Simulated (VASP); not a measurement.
Method: PBEsol GGA, VASP's PBE PAW potentials (set 64) (plane waves; VASP).

VASP ran on this input.

### INCAR
```
PREC = Accurate
GGA = PS   ! PBEsol
NELM = 100
SIGMA = 0.05   ! width (eV)
LWAVE = F
LORBIT = 11   ! lm-projected
ICHARG = 11   ! fixed density
SYSTEM = Lu
ALGO = Normal
LMAXMIX = 6   ! l cut-off of mixed one-centre charges
LASPH = T
ENCUT = 520   ! plane-wave cut-off (eV)
LREAL = F   ! projection in real space or not
ISMEAR = 0
LCHARG = F
EDIFF = 1E-7   ! SCF stop (eV)
```

### POSCAR
```
Lu
3.4561590
  0.4999999963  -0.8660254216   0.0000000000
  0.4999999963   0.8660254216   0.0000000000
  0.0000000000   0.0000000000   1.5556005490
Lu
2
direct
  0.3333330000   0.6666670000   0.2500000000
  0.6666670000   0.3333330000   0.7500000000
```

**KPOINTS**
```
k-points along high-symmetry lines
10
Line-mode
Reciprocal
  0.000000   0.000000   0.000000 ! GAMMA
 -0.000000   0.500000   0.000000 ! M

 -0.000000   0.500000   0.000000 ! M
 -0.333333   0.666667   0.000000 ! K

 -0.333333   0.666667   0.000000 ! K
  0.000000   0.000000   0.000000 ! GAMMA

  0.000000   0.000000   0.000000 ! GAMMA
  0.000000   0.000000   0.500000 ! A

  0.000000   0.000000   0.500000 ! A
 -0.000000   0.500000   0.500000 ! L

 -0.000000   0.500000   0.500000 ! L
 -0.333333   0.666667   0.500000 ! H

 -0.333333   0.666667   0.500000 ! H
  0.000000   0.000000   0.500000 ! A

 -0.000000   0.500000   0.500000 ! L
 -0.000000   0.500000   0.000000 ! M

 -0.333333   0.666667   0.500000 ! H
 -0.333333   0.666667   0.000000 ! K
```

POTCAR, in this order: Lu_3 (PBE.64 set). Program: vasp_std. Read from the step before: CHGCAR.

Output

### OSZICAR
```
       N       E                     dE             d eps       ncg     rms          rms(c)
DAV:   1     0.452333293865E+02    0.45233E+02   -0.87392E+03  4138   0.151E+03
DAV:   2    -0.748565449843E+01   -0.52719E+02   -0.51297E+02  4010   0.731E+02
DAV:   3    -0.991710758786E+01   -0.24315E+01   -0.22475E+01  4135   0.655E+01
DAV:   4    -0.100301620323E+02   -0.11305E+00   -0.10851E+00  4298   0.102E+01
DAV:   5    -0.100340566318E+02   -0.38946E-02   -0.38517E-02  3957   0.190E+00
DAV:   6    -0.100342173474E+02   -0.16072E-03   -0.16039E-03  4020   0.376E-01
DAV:   7    -0.100342261281E+02   -0.87806E-05   -0.87785E-05  3850   0.746E-02
DAV:   8    -0.100342267694E+02   -0.64138E-06   -0.64139E-06  3279   0.201E-02
DAV:   9    -0.100342268165E+02   -0.47060E-07   -0.47301E-07  2595   0.636E-03
   1 F= -.10034227E+02 E0= -.10032343E+02  d E =-.376713E-02
```

### OUTCAR
```
 val. band max:        2.9939199810   @ k =  -0.2593   0.5185   0.5000

 cond. band min:       3.0298039112   @ k =   0.0000   0.5000   0.5000



 k-point     1 :       0.0000    0.0000    0.0000
  band No.  band energies     occupation
      1     -24.0342      2.00000
      2     -23.5252      2.00000
      3     -23.5252      2.00000
      4     -23.4232      2.00000
      5     -23.4232      2.00000
      6     -23.3791      2.00000
      7      -3.2804      2.00000
      8       0.4093      2.00000
      9       3.7955      0.00000
     10       5.1183      0.00000
     11       5.1196      0.00000
     12       5.6342      0.00000
     13       5.9150      0.00000

 k-point     2 :       0.0000    0.0556    0.0000
  band No.  band energies     occupation
      1     -24.0283      2.00000
      2     -23.5369      2.00000
      3     -23.5293      2.00000
      4     -23.4357      2.00000
      5     -23.4247      2.00000
      6     -23.3820      2.00000
      7      -3.2023      2.00000
      8       0.4881      2.00000
      9       3.7279      0.00000
     10       4.8814      0.00000
     11       5.1927      0.00000
     12       5.7857      0.00000
     13       5.9462      0.00000

 k-point     3 :       0.0000    0.1111    0.0000
  band No.  band energies     occupation
      1     -24.0108      2.00000
      2     -23.5705      2.00000
      3     -23.5409      2.00000
      4     -23.4714      2.00000
      5     -23.4290      2.00000
      6     -23.3909      2.00000
      7      -2.9720      2.00000
      8       0.7161      2.00000
      9       3.5397      0.00000
     10       4.4486      0.00000
     11       5.4197      0.00000
     12       5.5253      0.00000
     13       6.0868      0.00000

 k-point     4 :       0.0000    0.1667    0.0000
  band No.  band energies     occupation
      1     -23.9828      2.00000
      2     -23.6222      2.00000
      3     -23.5583      2.00000
      4     -23.5248      2.00000
...
```

The density is held fixed in this step, so its total energy and stress have no physical meaning.

Lu is a metal: the band maximum and minimum printed above are only the levels nearest the Fermi level on this path, not the edges of a gap. The Lu_3 potential keeps the 4f shell in the core, so the 4f bands are missing from the list.

The crystal is Lu in the hcp structure, run without spin polarization or spin–orbit coupling. It was relaxed first, which changed the volume by -6 %.
